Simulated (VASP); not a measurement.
Input:

```
CELL_PARAMETERS angstrom
      0.00000     3.06297     3.06297
      3.06297     0.00000     3.06297
      3.06297     3.06297     0.00000
ATOMIC_POSITIONS crystal
  Cd 0.00000 0.00000 0.00000
  Se 0.25000 0.25000 0.25000
```

All values below come from r2SCAN meta-GGA, VASP's PBE PAW potentials (set 64) (plane waves; VASP 6.6.1). Settings: 480 eV cut-off, 10×10×10 Γ-centred mesh, Gaussian smearing of 0.050 eV, potentials Cd Se.

Stress in GPa, positive for a compressed cell; the cube axes lie along x, y and z, and the ions stay on their sites.

```tsv
strain	σxx	σyy	σzz
none	0.41	0.41	0.41
εzz = +0.5 %	0.18	0.18	0.09
εzz = -0.5 %	0.66	0.66	0.74
εzz = +1.0 %	-0.05	-0.05	-0.23
εzz = -1.0 %	0.91	0.91	1.07
εzz = +1.5 %	-0.28	-0.28	-0.54
εzz = -1.5 %	1.17	1.17	1.40
εzz = +2.0 %	-0.49	-0.49	-0.86
εzz = -2.0 %	1.44	1.44	1.73
```

Fit C11 and C12 to these rows, and predict the stress for εzz = +3.0 %.

Least squares on Δσ_i = −C11 ε_i − C12 (ε_j + ε_k) over all components shown gives C11 = 65 GPa and C12 = 48 GPa, and so σxx, σyy, σzz = -1.04, -1.04, -1.53 GPa. The run gave -0.90, -0.90, -1.47 GPa; the difference holds the non-linear terms and numerical noise.

Left out are shears, moved atoms, failed runs and, from the fit, strains over 2.5 %.

The compound is CdSe in the zinc blende structure, whereas wurtzite is the usual form.
